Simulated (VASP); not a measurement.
# MnPt: energy at fixed spin moment

MnPt, P4/mmm (no. 123), 2 atoms in the cell. LDA, fixed spin moment; PAW potentials Pt, Mn_pv (LDA set).

Volume against the source cell: 1.

## Input

INCAR.step1:
```
PREC = Accurate
ENCUT = 600
EDIFF = 1E-7
NELM = 200
ALGO = Normal
ISMEAR = -5
SIGMA = 0.05
LREAL = False
LASPH = True
LMAXMIX = 4
LORBIT = 11
LWAVE = False
LCHARG = False
GGA = CA
VOSKOWN = 1
ISPIN = 2
ISIF = 2
NUPDOWN = 0.0
MAGMOM = 0 0
```

INCAR.step2, as INCAR.step1 but for:
```
- NUPDOWN = 0.0
- MAGMOM = 0 0
+ NUPDOWN = 1.01
+ MAGMOM = 0.504 0.504
```

INCAR.step3 to INCAR.step6 change the same tags again: MAGMOM = 1.008 1.008, 1.512 1.512, 2.016 2.016, 2.52 2.52; NUPDOWN = 2.02, 3.02, 4.03, 5.04.

INCAR.step7, as INCAR.step6 but for:
```
- NUPDOWN = 5.04
```

KPOINTS:
```
Automatic mesh
0
Gamma
  19 19 15
  0 0 0
```

POSCAR:
```
MnPt
1.0
    2.8300000000      0.0000000000      0.0000000000
    0.0000000000      2.8300000000      0.0000000000
    0.0000000000      0.0000000000      3.6600000000
Pt Mn
1 1
Direct
    0.5000000000      0.5000000000      0.5000000000
    0.0000000000      0.0000000000      0.0000000000
```

Commands (each step's output is kept before the next begins):
```
cat potpaw_LDA.64/Pt/POTCAR potpaw_LDA.64/Mn_pv/POTCAR > POTCAR
cp INCAR.step1 INCAR
mpirun -np 4 vasp_std > vasp.out
rm WAVECAR CHG
cp INCAR.step2 INCAR
mpirun -np 4 vasp_std > vasp.out
rm WAVECAR CHG
cp INCAR.step3 INCAR
mpirun -np 4 vasp_std > vasp.out
rm WAVECAR CHG
cp INCAR.step4 INCAR
mpirun -np 4 vasp_std > vasp.out
rm WAVECAR CHG
cp INCAR.step5 INCAR
mpirun -np 4 vasp_std > vasp.out
rm WAVECAR CHG
cp INCAR.step6 INCAR
mpirun -np 4 vasp_std > vasp.out
rm WAVECAR CHG
cp INCAR.step7 INCAR
mpirun -np 4 vasp_std > vasp.out
```

## Result

- Moment at the minimum, by a parabola in the squared moment through the lowest point and its neighbours (muB per cell): 3.92
- Energy there by the same parabola, against the smallest moment (meV/atom): -337.8
- Moment left free (muB per cell): 4.08
- Energy at the first moment above zero (meV/atom): -56.4

Energy at fixed total moment:

| Moment (muB per cell) | Energy (meV/atom) | Pressure (GPa) |
|---|---|---|
| 0.00 | 0.0 | -33.7 |
| 1.01 | -56.4 | -31.5 |
| 2.02 | -160.6 | -27.8 |
| 3.02 | -259.4 | -20.3 |
| 4.03 | -336.2 | -10.8 |
| 5.04 | -133.4 | 0.2 |

Limits: Only the total moment is fixed, so points can lie on different arrangements of the site moments.

VASP 6.6.1 took 817 s on 4 cores (AMD EPYC 9R45 (Zen 5)), a shared host.
